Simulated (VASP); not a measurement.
Here is the system:

```yaml
crystal:
  lattice:
    - [1.78939, -3.12073, 0.00000]
    - [1.78939, 3.12073, 0.00000]
    - [0.00000, 0.00000, 5.59304]
  atoms:
    - { symbol: Dy, position: [0.33333, 0.66667, 0.25000] }
    - { symbol: Dy, position: [0.69408, 0.36074, 0.75000] }
```

Method: PBE GGA, VASP's PBE PAW potentials (set 64) (plane waves; VASP 6.6.1). Numerical set-up: 400 eV cut-off, 11×11×6 Γ-centred mesh, first-order Methfessel-Paxton smearing of 0.10 eV, potentials Dy_3.

The 4f electrons are frozen in the core of the lanthanide potential, so 4f levels, which can set the real gap, and their magnetism are missing.

Question: Estimate the energy per atom (σ→0), largest force, band gap (on the k-mesh) with the smallest direct gap where there is one.

Answer: 
band gap (on the k-mesh): none (metal, semimetal or under 0.01 eV)
energy per atom (σ→0): -4.532 eV/atom
largest force: 0.130 eV/Å

The compound is Dy in the hcp structure. The cell was not relaxed at this level, atoms are displaced from their ideal sites.
